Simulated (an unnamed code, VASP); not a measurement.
# Cross-check of Te2Pt between VASP and the unnamed code

Aim: how closely do two programs agree when they are given the same cell, functional and k mesh? The cell is taken from a series of runs on this material, whose earlier steps may have relaxed, scaled, displaced or heated it; both programs get it as it stands.

Method: plane waves, with VASP 6.6.1 beside it; PBE, in the unnamed code.

### 1. Starting point

The cell holds 3 atoms: 1 Pt and 2 Te. Its edges and angles: a = 3.904 Å, b = 4.021 Å, c = 31.000 Å, α = 90.0°, β = 90.0°, γ = 119.0°. Vacuum lies along c.

### 2. The unnamed code: zone-centre phonons, PBE

The unnamed code runs on its PAW soft_1 files.

Second derivatives magnify differences that forces hide, and they need a tight electronic threshold.

input.yaml

```yaml
crystal:
  lattice:
    - [3.9035773718, 0.0, 0.0]
    - [-1.9517886859, 3.5158210565, 0.0]
    - [0.0, 0.0, 31.0]
  atoms:
    - { symbol: Pt, position: [0.3387872721, 0.6775745441, 0.3225806452] }
    - { symbol: Te, position: [0.6639396973, 0.3278793946, 0.3710719237] }
    - { symbol: Te, position: [0.6639396973, 0.3278793946, 0.2740893667] }
  periodic: [true, true, false]
kpoints:
  mp_grid: { grid: [12, 12, 1] }
hamiltonian:
  xc: pbe
  pseudopotentials: { kind: paw, paw: { folder: soft_1 } }
scf:
  occupations: { method: methfessel_paxton, width: 0.2 }
output:
  eigenvalues: true
phonons:
  method: dfpt
```

Run with:

```
> dft run input.yaml --threads 4 --pin off --max-ram 16384MiB --backend cpu --events-out ev --progress --plain --runs-dir out
```

Numbers of over 12 decimals in the logs are rounded to 6 here.

The program printed:

```text
Warning: crystal.symmetry: narrowed to the stabiliser of the run's FFT grids — unitary ops 4 → 2. A phonons.method: dfpt run fills in the rows of the dynamical matrix that it does not solve by its symmetry operations, which is exact only for operations that map its FFT grids onto themselves: filled in by any other, the frequencies could depend on the order in which like atoms are typed, or, by more than the grids' own error, on where the crystal sits among the grids' points. Excluded: 2 operations. The run can therefore solve more perturbations, solve them on more k-points, or both, and cost more. [rest of the remark cut]
Engine: dft, aarch64-unknown-linux-gnu
Pseudopotentials: kind: paw
Pseudopotential: Pt, paw, valence charge 18, recommended cutoff 420 eV (normal), soft_1/Pt.paw
Pseudopotential: Te, paw, valence charge 16, recommended cutoff 420 eV (normal), soft_1/Te.paw
Functional definition: PBE
  parameter kappa = 0.804
  parameter beta = 0.066725
  exchange = pbe_x(kappa = kappa, mu = beta*pi^2/3)
  correlation = pbe_c(beta = beta)
Crystal: 3 atoms, lattice volume = 425.453 Å³
Basis set: ecut = 420 eV, 8383 PW (Γ), exchange–correlation on 54×54×432 points (8 copies of the dense FFT grid, shifted against one another)
Bands: 30, of which v1, the nominal top of the filled ones, is band 25 counted from 1 (24 counted from 0)
Symmetry: 4 space group operations
k-points: 43 of 144 (irreducible under 2 space group operations, time reversal used)
Non-local potential: Pt, projectors of the file, l = 0: 3, l = 1: 2, l = 2: 2, l = 3: 1
Non-local potential: Te, projectors of the file, l = 0: 2, l = 1: 2, l = 2: 2, l = 3: 1
PAW form: soft (Blöchl's): semilocal exchange-correlation on the pseudo side does not see the compensation charge
PAW one-centre angular grid: Pt, 590 points (default); XC on 64 Gauss nodes
PAW one-centre angular grid: Te, 590 points (default); XC on 64 Gauss nodes
Initial density: superposition of atomic densities (neutral atoms: chi_scale 0, normalization atom)
Initial wavefunctions: pseudopotential atomic-orbital guess
Functional: x = pbe(κ = 0.804, μ = 0.219515), c = pbe(β = 0.066725)
iter 1 solved again at ethr=2.36e-3 eV; its pass at ethr=3.10e-3 eV (dr2=1.18e0 eV) is discarded
SCF iter   1: F=—  HF=-26485.267118 eV  |F-HF|=—  |Δ(HF+E_count)|=         —  Δρ=1.86e-2  dr2=1.20e0  ethr=2.36e-3  ⟨swp⟩=1.6  Hψ=10444  notcnv=0
preconditioner: auto → LDOS  [metal: Δε(μ)=0.039 eV  Ē_g=7.946 eV  σ=0.200 eV  W_gap=0.16  n_scr=52 (ndim 8)  ℏωp=8.4 eV  f_vac=0.768  D(μ)=2.30/eV (n_scr^D=8)  β→1.0]
SCF iter   2: F=—  HF=-26485.064755 eV  |F-HF|=—  |Δ(HF+E_count)|=   2.02e-1  S|Δr|=    0.00e0  Δρ=8.46e-3  dr2=2.79e-1  ethr=2.36e-3  ⟨swp⟩=3.5  Hψ=3223  notcnv=0
SCF iter   3: F=—  HF=-26484.988206 eV  |F-HF|=—  |Δ(HF+E_count)|=   7.65e-2  S|Δr|=    0.00e0  Δρ=1.77e-3  dr2=2.02e-2  ethr=5.58e-4  ⟨swp⟩=3.0  Hψ=3316  notcnv=0  defer=1
SCF iter   4: F=—  HF=-26484.983194 eV  |F-HF|=—  |Δ(HF+E_count)|=   5.01e-3  S|Δr|=    0.00e0  Δρ=4.61e-4  dr2=1.18e-3  ethr=4.04e-5  ⟨swp⟩=3.0  Hψ=2657  notcnv=0  defer=1
SCF iter   5: F=—  HF=-26484.983065 eV  |F-HF|=—  |Δ(HF+E_count)|=   1.29e-4  S|Δr|=    0.00e0  Δρ=1.26e-4  dr2=3.06e-4  ethr=2.35e-6  ⟨swp⟩=3.1  Hψ=2728  notcnv=0  defer=1
SCF iter   6: F=—  HF=-26484.983050 eV  |F-HF|=—  |Δ(HF+E_count)|=   1.48e-5  S|Δr|=    0.00e0  Δρ=5.35e-5  dr2=2.47e-5  ethr=6.13e-7  ⟨swp⟩=3.1  Hψ=2096  notcnv=0  defer=1
SCF iter   7: F=—  HF=-26484.983043 eV  |F-HF|=—  |Δ(HF+E_count)|=   6.71e-6  S|Δr|=    0.00e0  Δρ=1.15e-5  dr2=1.71e-6  ethr=4.95e-8  ⟨swp⟩=3.5  Hψ=2827  notcnv=0  defer=1
SCF iter   8: F=—  HF=-26484.983149 eV  |F-HF|=—  |Δ(HF+E_count)|=   1.06e-4  S|Δr|=    0.00e0  Δρ=3.34e-6  dr2=7.51e-8  ethr=3.43e-9  ⟨swp⟩=4.0  Hψ=2934  notcnv=0  defer=1
SCF iter   9: F=—  HF=-26484.983149 eV  |F-HF|=—  |Δ(HF+E_count)|=   2.98e-8  S|Δr|=    0.00e0  Δρ=1.16e-6  dr2=7.77e-9  ethr=1.50e-10  ⟨swp⟩=3.0  Hψ=2531  notcnv=0  defer=1
SCF iter  10: F=—  HF=-26484.983149 eV  |F-HF|=—  |Δ(HF+E_count)|=   3.64e-8  S|Δr|=    0.00e0  Δρ=3.66e-7  dr2=1.08e-9  ethr=1.55e-11  ⟨swp⟩=3.0  Hψ=2713  notcnv=0  defer=1
SCF iter  11: F=—  HF=-26484.983149 eV  |F-HF|=—  |Δ(HF+E_count)|=   5.80e-9  S|Δr|=    0.00e0  Δρ=1.56e-7  dr2=1.71e-10  ethr=2.16e-12  ⟨swp⟩=3.9  Hψ=3087  notcnv=0  defer=1
SCF iter  12: F=—  HF=-26484.983149 eV  |F-HF|=—  |Δ(HF+E_count)|=   3.03e-9  S|Δr|=    0.00e0  Δρ=4.99e-8  dr2=1.32e-11  ethr=1.00e-12  ⟨swp⟩=2.4  Hψ=1992  notcnv=0  defer=1
SCF iter  13: F=-26484.983149 eV  HF=-26484.983149 eV  |F-HF|=5.82e-11  |Δ(HF+E_count)|=  2.62e-10  S|Δr|=    0.00e0  Δρ=1.65e-8  dr2=1.42e-12  ethr=1.00e-12  ⟨swp⟩=15.4  Hψ=9446  notcnv=0
SCF 1 converged in 13 iterations: F = -26484.983149 eV  dr2 = 1.42e-12
  greatest PAW one-centre occupation: 1.000 electrons in one spin orbital (limit 2), on the Pt atom at site 0 (counted from 0), in its partial waves of l = 0
DFPT response loops at Γ: preconditioner auto → none (partly filled bands, converged f_vac=0.771); β = 0.50; Broyden in place of MSR1
SCF converged after 13 iterations
Stability not checked: this state was not tested for a lower state beside it, because cold or Methfessel-Paxton smearing, or corrected tetrahedra, fill the levels in a way that the test cannot read (fill_not_monotonic; see scf.lower_state_search)
Free energy (F): -26484.983149 eV
Harris-Foulkes:  -26484.983149 eV  (|F-HF|=5.82e-11)
Internal energy: -26484.976538 eV  (E = F + TS)
E sigma→0 (E₀):  -26484.981497 eV
Entropy (-TS):   -0.006611 eV (-2.204 meV/atom)
Fermi energy:    -3.963346 eV
Step filling:    the computed levels leave a gap of 0.0303 eV = 0.2 smearing widths at the electron count; against every level under it full and every level over it empty, smearing changes F+E_penalty+E_count by -1.152 meV and its σ→0 estimate by +0.501 meV
--- Per-component energies (eV) ---
  E_band       = -1581.367852
  E_kinetic    = 940.245602
  E_local      = -108395.433034  (includes V_loc(G=0)·N_el)
  E_nonlocal   = 333.778995
  E_hartree    = 53559.999394
  E_xc         = -476.308164
  E_vxc        = -473.788051  (∫ρ·V_xc dr)
  E_paw        = -18824.550795  (= ΣΔE_a)
  E_vpaw       = -1106.171301  (= ΣTr[D̂ρ^β])
  E_aug_tail   = 0.001269  (compensation charges beyond the density's cutoff)
  E_ewald      = 46377.290196
  E_smearing   = -0.006611  (= −TS)
  E_closure    = -0.000000  (closes the sum)
  Σ components = -26484.983149   (vs F -26484.983149, Δ=0.00e0)
--- Band table (eV; the first three rows and the last of 43) ---
  k-point 0: bands = [... 21 lower, -6.5748, -4.9728, -3.5436, -3.2616, -3.2294, -3.1451, -1.8713 (-1.8713°), -0.5361, ... 1 higher]
  k-point 1: bands = [... 21 lower, -6.6439, -4.9134, -4.0001, -3.5368, -3.3323, -3.2203, -1.4020 (-1.4020°), -0.4645, ... 1 higher]
  k-point 2: bands = [... 21 lower, -6.8532, -4.9463, -4.7196, -3.9613, -3.7979, -3.1138, -0.7520 (-0.7521°), -0.2975, ... 1 higher]
  k-point 42: bands = [... 21 lower, -7.4859, -6.6471, -6.4617, -5.4419, -3.7449, -2.7491, -0.8897, 0.6694, ... 1 higher]
  ° read free of the cell's end (the report's vacuum.weakly_bound_levels)
--- Phonons (Γ-DFPT): 9 representative perturbations + reference, on 43 of 144 k-points (Σ response iterations 42) ---
  ASR residual: 7.980e-5 → 0.000e0 eV/Å²; symmetrization residual: 3.501e-5 eV/Å²
  The last average, over the group as it would stand without the narrowing to the FFT grids, took up to 1.833e-5 eV/Å² of the zone centre's force constants
  ASR residual per site (eV/Å²): 7.98e-5 4.43e-5 1.83e-5
  Γ frequencies (cm⁻¹): 0.00 0.00 0.00 84.98 85.41 106.66 111.04 111.73 152.67
  non-analytic LO–TO correction: not included (Born effective charges unavailable; polar crystals: no LO–TO splitting at Γ)
```

Wall time 3.5 min (4 threads of Arm Neoverse V1, shared host); peak memory 2 GiB.

[end of part 1 of 2]

[Lines on the potential files, build, host, timing and source positions are cut from VASP's logs without a mark.]

[Logs are printed without paths, hosts, clocks, repeated set-up lines and the standing remarks that a program may print on its own settings, such as how far it seeks lower states.]

[Hosts, paths, dates, database ids (printed as entryN), source tags and the programs' standing remarks are cut or masked in the printed files.]

[VASP runs that did not converge can be left out without a line of their own.]
